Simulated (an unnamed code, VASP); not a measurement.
**Cross-check of HC20 (C(111) slab, H on the bottom face) between VASP and the unnamed code**

Aim: how closely do two programs agree when they are given the same cell, functional and k mesh? The cell is taken from a series of runs on this material, whose earlier steps may have relaxed, scaled, displaced or heated it; both programs get it as it stands.

Program: the unnamed code. Level of theory: plane waves, with VASP 6.6.1 beside it; PBE with D3(BJ). Results are calculated unless marked as measured.

### Step 1. Starting point

The cell holds 189 atoms: 180 C and 9 H. Its edges and angles: a = 7.567 Å, b = 7.567 Å, c = 32.140 Å, α = 90.0°, β = 90.0°, γ = 120.0°. It derives from C (diamond-structure). As first built, before any earlier steps moved the atoms or strained the cell (in the runner's words): diamond-structure C (a = 3.567 A), (111) slab of 20 atomic planes, 3 x 3 surface cells, H on the broken bonds of the bottom face; displaced by a Gaussian of 0.02 A. Vacuum lies along c.

### Step 2. VASP: single point, PBE with D3(BJ)

With cell and atoms fixed, the geometry can't cause a difference; cores, projectors, grids and the points listed under the comparison can.

Lines of VASP's logs that name or quote its potential files are left out.

INCAR reads:

```
SYSTEM = HC20
PREC = Accurate
ENCUT = 520
EDIFF = 1E-06
NELM = 120
ISMEAR = 0
SIGMA = 0.2
LREAL = Auto
ALGO = Normal
GGA = PE
IVDW = 12
NBANDS = 496
LORBIT = 11
LWAVE = .FALSE.
LCHARG = .FALSE.
ISIF = 2
LASPH = .TRUE.
GGA_COMPAT = .FALSE.
```

POSCAR reads:

```
HC20
1.0
    7.5667500000      0.0000000000      0.0000000000
   -3.7833750000      6.5529970000      0.0000000000
    0.0000000000      0.0000000000     32.1395280000
C H
180 9
Direct
    0.4463630000      0.8941110000      0.2364120000
    0.3301310000      0.9998400000      0.2210490000
    0.2244070000      0.7809270000      0.3005280000
    0.4443190000      0.8906420000      0.2844460000
    0.3325620000      0.0011250000      0.3652160000
    0.2272320000      0.7823680000      0.3491980000
    0.4477580000      0.8907160000      0.4293990000
    0.3286780000      0.9987700000      0.4139080000
    0.2260590000      0.7832020000      0.4930160000
    0.4460800000      0.8918920000      0.4774260000
    0.3335250000      0.9986730000      0.5574070000
    0.2275590000      0.7804900000      0.5410560000
    0.4409140000      0.8866720000      0.6210250000
    0.3337250000      0.9991460000      0.6050250000
    0.2236520000      0.7795910000      0.6850810000
    0.4470590000      0.8907200000      0.6687130000
    0.3337440000      0.9997440000      0.7494340000
    0.2186380000      0.7747910000      0.7335090000
    0.4429700000      0.8932930000      0.8129230000
    0.3347280000      0.0023330000      0.7963590000
    0.4470560000      0.5548290000      0.2360360000
    0.3301440000      0.6680890000      0.2225060000
    0.2203040000      0.4469720000      0.3010580000
    0.4435960000      0.5554520000      0.2846990000
    0.3296910000      0.6684740000      0.3648760000
    0.2155390000      0.4423320000      0.3489060000
    0.4390650000      0.5566990000      0.4285720000
    0.3348190000      0.6621890000      0.4124520000
    0.2232000000      0.4438640000      0.4928760000
    0.4429030000      0.5468620000      0.4765430000
[... 153 atom lines left out ...]
    0.3319600000      0.3289670000      0.1857970000
    0.6690890000      0.6695990000      0.1857580000
    0.9984530000      0.0023790000      0.1861350000
    0.6681420000      0.3356990000      0.1863210000
    0.0015050000      0.6673730000      0.1855710000
    0.0035000000      0.3355020000      0.1867480000
```

KPOINTS reads:

```
Automatic mesh
0
Gamma
2 2 1
0 0 0
```

Potentials, in the order of the species: C and H (PBE family, release 64).

Launch:

```bash
$ export OMP_NUM_THREADS=3
$ mpirun -np 1 vasp_std
```

Log:

```text
[banner, memory and clock lines left out]
running    1 mpi-ranks, on    1 nodes
[...]
Offloading initialized ...    1 GPUs detected
[...]
LDA part: xc-table for (Slater+PW92), standard interpolation
 POSCAR, INCAR and KPOINTS ok, starting setup
[...]
entering main loop
       N       E                     dE             d eps       ncg     rms          rms(c)
DAV:   1     0.367359168087E+04    0.36736E+04   -0.37298E+05  4024   0.138E+03
DAV:   2    -0.131702849763E+04   -0.49906E+04   -0.47511E+04  4952   0.312E+02
DAV:   3    -0.169261426354E+04   -0.37559E+03   -0.37008E+03  4864   0.797E+01
DAV:   4    -0.170642901902E+04   -0.13815E+02   -0.13756E+02  5560   0.157E+01
[...]
DAV:  37    -0.164349044132E+04   -0.33304E-05   -0.13663E-07  3136   0.314E-04    0.201E-03
DAV:  38    -0.164349044334E+04   -0.20272E-05   -0.49152E-07  3248   0.453E-04    0.121E-03
DAV:  39    -0.164349044361E+04   -0.26537E-06   -0.47491E-08  3376   0.308E-04
   1 F= -.16759102E+04 E0= -.16755256E+04  d E =-.769093E+00
```

From OUTCAR (step 2):

```text
  FREE ENERGIE OF THE ION-ELECTRON SYSTEM (eV)
  ---------------------------------------------------
  free  energy   TOTEN  =     -1675.9101928042 eV

  energy  without entropy=    -1675.1411000774  energy(sigma->0) =    -1675.52564644
```

This run has no spin polarisation. Its electron count is odd, so without a moment it is a metal by construction. Dispersion corrections of this kind ignore metallic screening and tend to overbind metals.

### Step 3. The unnamed code: single point, PBE with D3(BJ)

The unnamed code runs on its PAW soft_1 files.

The same cell, functional, mesh and smearing now go to the unnamed code.

input.yaml reads:

```yaml
crystal:
  lattice:
    - [7.5667496654772455, 0.0, 0.0]
    - [-3.783374832738625, 6.552997434380697, 0.0]
    - [0.0, 0.0, 32.13952779434441]
  atoms:
    - { symbol: C, position: [0.4463625973119345, 0.8941114889449155, 0.23641212206431889] }
    - { symbol: C, position: [0.3301312210417404, 0.9998397274577877, 0.22104933641114305] }
    - { symbol: C, position: [0.22440744588990533, 0.7809269298827552, 0.3005282076185064] }
    - { symbol: C, position: [0.44431936687920276, 0.8906423586009343, 0.28444576504947355] }
    - { symbol: C, position: [0.3325615627200862, 0.0011253392678266957, 0.36521573832210563] }
    - { symbol: C, position: [0.22723227150935138, 0.7823681413034546, 0.34919763564512996] }
    - { symbol: C, position: [0.4477581493162627, 0.8907156911856643, 0.42939924036408167] }
    - { symbol: C, position: [0.32867797829744994, 0.9987702644320232, 0.4139083925434261] }
    - { symbol: C, position: [0.22605870910783338, 0.7832023940644273, 0.4930156721371122] }
    - { symbol: C, position: [0.4460795660617247, 0.8918919151020637, 0.4774261708760076] }
    - { symbol: C, position: [0.3335250839991717, 0.9986734294681121, 0.5574066459980098] }
    - { symbol: C, position: [0.22755851293618484, 0.780489854959904, 0.5410555330041382] }
    - { symbol: C, position: [0.4409142117752002, 0.8866716958251625, 0.6210250305123087] }
    - { symbol: C, position: [0.3337254027886129, 0.9991464306337696, 0.6050251061166516] }
    - { symbol: C, position: [0.2236519089155647, 0.7795913301803568, 0.6850806362555804] }
    - { symbol: C, position: [0.44705857964003015, 0.8907199229939256, 0.6687130987021159] }
    - { symbol: C, position: [0.33374386710635734, 0.9997436963679559, 0.7494338274291045] }
    - { symbol: C, position: [0.21863836025871952, 0.7747908923956544, 0.7335086463539738] }
    - { symbol: C, position: [0.4429704057563576, 0.8932931803191037, 0.8129234300026303] }
    - { symbol: C, position: [0.33472779708001854, 0.002332707911257317, 0.7963589888260537] }
    - { symbol: C, position: [0.44705622068803236, 0.5548290177067803, 0.23603592976967383] }
    - { symbol: C, position: [0.33014374678620234, 0.6680890592933613, 0.222506364195493] }
    - { symbol: C, position: [0.22030437451201298, 0.4469716630573304, 0.30105753708169786] }
    - { symbol: C, position: [0.4435960737867406, 0.5554520455368996, 0.28469915007457036] }
    - { symbol: C, position: [0.3296912939241638, 0.6684738047810136, 0.364876142211317] }
    - { symbol: C, position: [0.21553893077697067, 0.4423322350335768, 0.3489061171698738] }
    - { symbol: C, position: [0.43906516684242675, 0.5566993272841033, 0.42857203635871655] }
    - { symbol: C, position: [0.3348185266904178, 0.6621885428339334, 0.4124515877272389] }
    - { symbol: C, position: [0.22320012644162512, 0.44386376376952974, 0.4928762658350388] }
    - { symbol: C, position: [0.44290330862800864, 0.5468619356538814, 0.47654340837110154] }
    - { symbol: C, position: [0.3345210373229516, 0.6642950224963728, 0.5567374264281534] }
    - { symbol: C, position: [0.22247016904135006, 0.4506866656371696, 0.5403432931682244] }
    - { symbol: C, position: [0.44522562944672744, 0.5575919391584039, 0.6209009443273872] }
    - { symbol: C, position: [0.3356199804849334, 0.6624005865021345, 0.6048859323296923] }
    - { symbol: C, position: [0.2211259412473657, 0.44577599704859244, 0.6844328119283661] }
    - { symbol: C, position: [0.44965385156681775, 0.557954701860089, 0.6705748481448267] }
    - { symbol: C, position: [0.3326944895357044, 0.6677857437585147, 0.7497995377846056] }
    - { symbol: C, position: [0.22093611327348958, 0.4390583277386072, 0.7346675540976377] }
    - { symbol: C, position: [0.4451918696877563, 0.5557276987598839, 0.814119803887396] }
    - { symbol: C, position: [0.33475275406977434, 0.6657915711011164, 0.7975377346915562] }
    - { symbol: C, position: [0.7834195035997864, 0.8927005272013931, 0.23747449648199884] }
    - { symbol: C, position: [0.6640281466422858, 0.9992263683869566, 0.22100904721542303] }
    - { symbol: C, position: [0.5547431528758965, 0.7774358809889794, 0.29966331477852837] }
    - { symbol: C, position: [0.7801015917743317, 0.8870720867620522, 0.28564459872832526] }
    - { symbol: C, position: [0.6650250392379858, 0.9978419266528297, 0.3647569329533932] }
    - { symbol: C, position: [0.5540983899782914, 0.7765673812860682, 0.34849514562233763] }
    - { symbol: C, position: [0.776551981781243, 0.8880850632916023, 0.4284666299225796] }
    - { symbol: C, position: [0.6672437965315493, 0.0023045170500546963, 0.41311559432328243] }
    - { symbol: C, position: [0.555467216645599, 0.7801346483380006, 0.4936246618566139] }
    - { symbol: C, position: [0.7781246082777156, 0.8893957230672918, 0.476624845019693] }
    - { symbol: C, position: [0.6674409660670292, 0.9996911779957501, 0.5555339067230485] }
    - { symbol: C, position: [0.5606051381093664, 0.7786562038084353, 0.541898126424461] }
[... 34 lines left out ...]
    - { symbol: C, position: [0.5622539792207689, 0.44515380272975424, 0.34958085243636644] }
    - { symbol: C, position: [0.7800023565869671, 0.5510004614657313, 0.4288007863050848] }
    - { symbol: C, position: [0.6662187581766477, 0.6702302964261188, 0.4127965501065107] }
    - { symbol: C, position: [0.5562180135035015, 0.442949412483064, 0.49288934370983434] }
    - { symbol: C, position: [0.7788094469439054, 0.5534908892360453, 0.47593806378907044] }
    - { symbol: C, position: [0.6678293665415355, 0.67132194597035, 0.5580281259098214] }
    - { symbol: C, position: [0.5526392533345472, 0.43834941563485563, 0.5395648464399077] }
    - { symbol: C, position: [0.7776367720459986, 0.5525353662034335, 0.6208420050817246] }
    - { symbol: C, position: [0.6662362316422119, 0.6642807703809984, 0.6056730211805986] }
    - { symbol: C, position: [0.552922676051144, 0.44182090434138843, 0.6849430875640384] }
    - { symbol: C, position: [0.7804717053503357, 0.5582759687196914, 0.6693476479658882] }
    - { symbol: C, position: [0.6697988845628747, 0.6679514716583538, 0.7489548190276127] }
    - { symbol: C, position: [0.5515030570221614, 0.4408097900317256, 0.7346131312820844] }
    - { symbol: C, position: [0.7811919638284432, 0.5534536820765497, 0.814474148823641] }
    - { symbol: C, position: [0.6689795845911071, 0.6666050041755622, 0.798317152684358] }
    - { symbol: C, position: [0.1090168109507972, 0.8869512080801906, 0.23700012081691338] }
    - { symbol: C, position: [0.002436941058447285, 0.9988847756940692, 0.22185131909158234] }
    - { symbol: C, position: [0.8900720846463644, 0.7795063289350581, 0.30077777892748825] }
    - { symbol: C, position: [0.11269172402978969, 0.8936963979069686, 0.2844282388179844] }
    - { symbol: C, position: [0.9960509415412768, 0.9959175878530999, 0.36414163558835644] }
    - { symbol: C, position: [0.8882250333852355, 0.7809369795014025, 0.34953042378315563] }
    - { symbol: C, position: [0.11290245621809054, 0.8836082058810213, 0.4286001725348295] }
    - { symbol: C, position: [0.0004810931074173561, 0.0020067493010147994, 0.4124452481988512] }
    - { symbol: C, position: [0.8915569572635051, 0.7835527028243564, 0.4931190002524153] }
    - { symbol: C, position: [0.11237924209184222, 0.8901052697895343, 0.4772753251482608] }
    - { symbol: C, position: [0.9998798491574779, 0.004904528845630907, 0.5557789113907163] }
    - { symbol: C, position: [0.8913001598600377, 0.779024820043229, 0.5422996836653041] }
    - { symbol: C, position: [0.10696735278238347, 0.8833338968208605, 0.6214443204330488] }
    - { symbol: C, position: [0.9961274560943378, 0.9973162166510543, 0.6043755596367654] }
    - { symbol: C, position: [0.8869854859459921, 0.7753671204782013, 0.6849177935497139] }
    - { symbol: C, position: [0.11078396004608781, 0.881237361713265, 0.6701801609770506] }
    - { symbol: C, position: [0.0008232617393308586, 0.9954918461732176, 0.7492175014124896] }
    - { symbol: C, position: [0.8920495585340622, 0.7824039632114496, 0.7342743959063512] }
    - { symbol: C, position: [0.1064449284907227, 0.8871300180865818, 0.8126233477326694] }
    - { symbol: C, position: [0.9965977689664595, 0.9903496601238142, 0.7982779240463639] }
    - { symbol: C, position: [0.777558130285907, 0.2181296124538184, 0.23615282088761932] }
    - { symbol: C, position: [0.6644067919820261, 0.332849842483173, 0.22086696910132028] }
    - { symbol: C, position: [0.5526673104881505, 0.10760088733876597, 0.3008363377752487] }
    - { symbol: C, position: [0.7783383675663949, 0.22145694940173272, 0.28502498345082344] }
    - { symbol: C, position: [0.6628557932445385, 0.3347438297536306, 0.3646394291063974] }
    - { symbol: C, position: [0.5577588421549453, 0.11057858713778046, 0.34830874215821794] }
    - { symbol: C, position: [0.7797374863372531, 0.22326468649813916, 0.42783539221562994] }
    - { symbol: C, position: [0.6625574474782642, 0.33370487600943916, 0.4126453102091233] }
    - { symbol: C, position: [0.55020678652568, 0.10811789790209453, 0.49337499048741995] }
    - { symbol: C, position: [0.7767896004901177, 0.2218156766479953, 0.4773894225733533] }
    - { symbol: C, position: [0.6691000116100311, 0.3321847611274539, 0.5559778579070105] }
    - { symbol: C, position: [0.5604132578363146, 0.11227097642995042, 0.5413134639985507] }
    - { symbol: C, position: [0.780606355721157, 0.22043292458736605, 0.621154573577869] }
    - { symbol: C, position: [0.6638798778084836, 0.332585220546496, 0.6044456531506113] }
    - { symbol: C, position: [0.5585020657903533, 0.11370241682607309, 0.6855199504770771] }
    - { symbol: C, position: [0.7810377442019969, 0.22262511199058743, 0.6688091296542527] }
    - { symbol: C, position: [0.6619668867420675, 0.33052163364859033, 0.7498813955085252] }
    - { symbol: C, position: [0.5531153512005287, 0.10872661980337577, 0.7329576572461105] }
    - { symbol: C, position: [0.7783157726057452, 0.22088862414237576, 0.8140981801676356] }
    - { symbol: C, position: [0.6706257524423823, 0.3382178312842198, 0.7966207545290217] }
    - { symbol: C, position: [0.10594402639674465, 0.5537336645323403, 0.23622752956332466] }
    - { symbol: C, position: [0.9932616407951192, 0.6651305617205122, 0.21984364063265327] }
    - { symbol: C, position: [0.8846280721245638, 0.44370561018541815, 0.3005321594527558] }
    - { symbol: C, position: [0.10847766873570781, 0.5538893940739482, 0.28353631037501287] }
    - { symbol: C, position: [0.002424934752076815, 0.6698782848975954, 0.364251638289366] }
    - { symbol: C, position: [0.8854586417220052, 0.44540847566886926, 0.34933556857565207] }
    - { symbol: C, position: [0.10813754324700489, 0.5573124488764516, 0.42895774685071036] }
    - { symbol: C, position: [0.0017116211119863117, 0.6646352848561436, 0.4140745788581651] }
    - { symbol: C, position: [0.8896574419184184, 0.43980826996182537, 0.49274642570031374] }
    - { symbol: C, position: [0.11261694609110935, 0.5565117879628219, 0.4781656911794977] }
    - { symbol: C, position: [0.9999460308764189, 0.66783078651975, 0.5565663140924414] }
    - { symbol: C, position: [0.8813267733509541, 0.4448117185357087, 0.5404846392186581] }
    - { symbol: C, position: [0.11026280867029269, 0.5548458474975142, 0.6214282359567234] }
    - { symbol: C, position: [0.0054422546396194335, 0.6705304336167558, 0.6045553260785937] }
    - { symbol: C, position: [0.8889482278781404, 0.44316298662090664, 0.6852912813192326] }
    - { symbol: C, position: [0.10758692585276193, 0.5491711596747544, 0.6686333190412256] }
    - { symbol: C, position: [0.001922085552715981, 0.6679152463237543, 0.7471607951314797] }
    - { symbol: C, position: [0.887612056778954, 0.4429371890891718, 0.733000751486654] }
    - { symbol: C, position: [0.1138477827556033, 0.5545682610157397, 0.8127707699084741] }
    - { symbol: C, position: [0.9998003206736318, 0.663153887123741, 0.7981495263245818] }
    - { symbol: C, position: [0.11183394766990698, 0.22177415004841006, 0.236083901056595] }
    - { symbol: C, position: [0.0034526845898264244, 0.33026289366878514, 0.22110742136173875] }
    - { symbol: C, position: [0.8881143052320485, 0.1072281890839872, 0.30052900397027676] }
    - { symbol: C, position: [0.1086529766030282, 0.2216256261947253, 0.28388561983721805] }
    - { symbol: C, position: [0.9998939877893266, 0.33329997301772774, 0.3658668183009653] }
    - { symbol: C, position: [0.8896922372232612, 0.11519876778108361, 0.3498549318457861] }
    - { symbol: C, position: [0.1089718699539566, 0.22376066780952886, 0.42939424765306605] }
    - { symbol: C, position: [0.9998674810262191, 0.3300527092308112, 0.41247173515575725] }
    - { symbol: C, position: [0.8886941925828075, 0.11151962371526736, 0.49367227746266973] }
    - { symbol: C, position: [0.11363513492318224, 0.2257164911301866, 0.47702250138756425] }
    - { symbol: C, position: [0.9953802374937334, 0.33102153358479924, 0.5567040152392148] }
    - { symbol: C, position: [0.8879880218534115, 0.10297836054038854, 0.5419612212338002] }
    - { symbol: C, position: [0.11056844558625775, 0.2283024813765848, 0.6216213475700807] }
    - { symbol: C, position: [0.002414701039481143, 0.3334153644648834, 0.6062152202054746] }
    - { symbol: C, position: [0.8895043624300469, 0.10889492875706075, 0.6858473103328082] }
    - { symbol: C, position: [0.11180438376050303, 0.2219118777008575, 0.6690879731303974] }
    - { symbol: C, position: [0.0013505774360941, 0.33438665806103873, 0.7492277600233143] }
    - { symbol: C, position: [0.890670163993937, 0.10929138225624947, 0.7319637010216081] }
    - { symbol: C, position: [0.11372000121162958, 0.2205763835234818, 0.813105514845867] }
    - { symbol: C, position: [0.005974376725874604, 0.33730774533683705, 0.7984882257004434] }
    - { symbol: H, position: [0.3352061550462531, 0.999706925687566, 0.18758319958186426] }
    - { symbol: H, position: [0.33071051038588084, 0.6650627992062353, 0.18675493007647162] }
    - { symbol: H, position: [0.6624009657652288, 0.9964742946315664, 0.18687568048898195] }
    - { symbol: H, position: [0.3319596526703039, 0.3289670011568849, 0.1857972758270977] }
    - { symbol: H, position: [0.6690885473206355, 0.6695991868375313, 0.18575761362028484] }
    - { symbol: H, position: [0.9984532712529866, 0.0023794123503159117, 0.1861351388589618] }
    - { symbol: H, position: [0.6681416039780459, 0.33569875534711296, 0.18632058835363646] }
    - { symbol: H, position: [0.0015045131236919307, 0.6673729333148978, 0.1855710744632198] }
    - { symbol: H, position: [0.003499669443643937, 0.3355020157934691, 0.1867484601160252] }
basis:
  ecutwfc: 450.0
kpoints:
  mp_grid:
    grid: [2, 2, 1]
hamiltonian:
  xc: pbe
  dispersion: d3bj
  pseudopotentials:
    kind: paw
    xc_functional: pbe
    paw:
      folder: "./paw"
scf:
  occupations:
    method: gaussian
    width: 0.2
output:
  forces: true
  eigenvalues: true
```

Launch:

```bash
$ python test_settings.py
```

This run, without the script's others, took 7.8 min on 4 threads of Arm Neoverse V1, shared host.

### Step 4. Side by side

Known differences besides the potentials themselves: the cutoff is 450 eV in the unnamed code and 520 eV in VASP (PREC = Accurate, projectors in real space). Total energies have different zeros and are not compared.

Forces on 10 of the 189 atoms, those with the largest forces and the largest differences (eV/Å; atoms numbered as in POSCAR):

```tsv
atom	unnamed code x, y, z	VASP x, y, z
C20	-0.443, -0.177, 4.720	-0.470, -0.166, 4.730
C40	-0.268, 0.696, 4.693	-0.261, 0.701, 4.697
C60	-0.332, -1.164, 4.743	-0.329, -1.178, 4.756
C80	0.193, 0.153, 4.284	0.203, 0.163, 4.278
C99	-0.316, 0.247, -4.131	-0.323, 0.248, -4.096
C100	-0.369, -0.186, 4.484	-0.365, -0.199, 4.478
C119	1.704, -0.441, -3.556	1.731, -0.452, -3.525
C140	0.087, -1.238, 4.804	0.091, -1.244, 4.809
C159	-0.179, 0.322, -3.755	-0.168, 0.333, -3.722
C180	-0.346, -1.409, 3.982	-0.354, -1.425, 3.972
```

The forces differ by 10 meV/Å r.m.s., which is 0.8 % of the r.m.s. force of 1.214 eV/Å (both taken over all components). Where the cell holds vacuum, a pressure given here is an average over it and none of the material.

### Step 5. Outcome

```json
{"r.m.s. force difference (single point, PBE with D3(BJ))": "0.84 % of the r.m.s. force"}
```

**Reading.** The r.m.s. force difference is 0.84 % of the r.m.s. force (single point, PBE with D3(BJ)), within the 3 % picked in this series as the mark of a large difference. Such differences can come from data sets, numerical settings and the points named under the comparisons, not from the functional's error against experiment.

[Lines on the potential files, build, host, timing and source positions are cut from VASP's logs without a mark.]

[Logs are printed without paths, hosts, clocks, repeated set-up lines and the standing remarks that a program may print on its own settings, such as how far it seeks lower states.]

[Hosts, paths, dates, database ids (printed as entryN), source tags and the programs' standing remarks are cut or masked in the printed files.]

[VASP runs that did not converge can be left out without a line of their own.]
